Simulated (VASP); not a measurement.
These are PBEsol GGA, VASP's PBE PAW potentials (set 64) (plane waves; VASP 6.6.1) values and carry that method's errors.

The input files of a VASP run:

INCAR:
```
# general
SYSTEM =NiSi2
PREC   =Accurate
ENCUT  =480   # plane-wave cut-off (eV)
LREAL  =.FALSE.   # projection in real space or not
LASPH  =.TRUE.

# electronic loop
EDIFF  =1E-7   # SCF stop (eV)
NELM   =100   # most electronic steps
ALGO   =Normal   # blocked Davidson
LMAXMIX=4

# smearing
ISMEAR =1   # Methfessel-Paxton
SIGMA  =0.1   # width (eV)

# functional
GGA    =PS   # PBEsol

# ions
IBRION =2   # conjugate gradients
NSW    =40
ISIF   =3
EDIFFG =-0.01   # ionic stop
PSTRESS=300

# output
LWAVE  =.FALSE.
LCHARG =.FALSE.
```

File KPOINTS:
```
Regular mesh
0
gamma
 10 10 10
```

File POSCAR:
```
NiSi2
1
    0.0000000000     2.5746874745     2.5746874745
    2.5746874745     0.0000000000     2.5746874745
    2.5746874745     2.5746874745     0.0000000000
Si Ni
2 1
Direct
  0.2500000000   0.2500000000   0.2500000000
  0.7500000000   0.7500000000   0.7500000000
  0.0000000000   0.0000000000   0.0000000000
```

POTCAR, in this order: Si Ni (PBE.64 set). Program: vasp_std.

**Question.** What does the run give for the energy per atom (σ→0, without the pressure–volume term), band gap (on the k-mesh)?

**Answer.** 
energy per atom (σ→0): -6.188 eV/atom
band gap (on the k-mesh): none (metal, semimetal or under 0.01 eV)

**OSZICAR**
```
...
DAV:   9    -0.185644149468E+02    0.72950E-01   -0.30660E-01  1491   0.131E+01    0.566E-01
DAV:  10    -0.185631014677E+02    0.13135E-02   -0.16324E-02  1627   0.298E+00    0.214E-01
DAV:  11    -0.185629836165E+02    0.11785E-03   -0.11365E-03  1900   0.565E-01    0.650E-02
DAV:  12    -0.185629972978E+02   -0.13681E-04   -0.92037E-05  1906   0.196E-01    0.306E-02
DAV:  13    -0.185629919201E+02    0.53777E-05   -0.13956E-05  1842   0.877E-02    0.117E-02
DAV:  14    -0.185629916317E+02    0.28838E-06   -0.18903E-06  1945   0.215E-02    0.249E-03
DAV:  15    -0.185629916557E+02   -0.23953E-07   -0.90189E-08   886   0.391E-03
   1 F= -.12171323E+02 E0= -.12171444E+02  d E =-.121713E+02
```

The compound is NiSi2 in the fluorite structure. It was relaxed first under an external pressure of 30 GPa. The run is not spin-polarised, so no magnetic state was tried. F and E0 in the last line of OSZICAR include the pressure–volume term, while the energies in the DAV lines and the energy per atom don't.
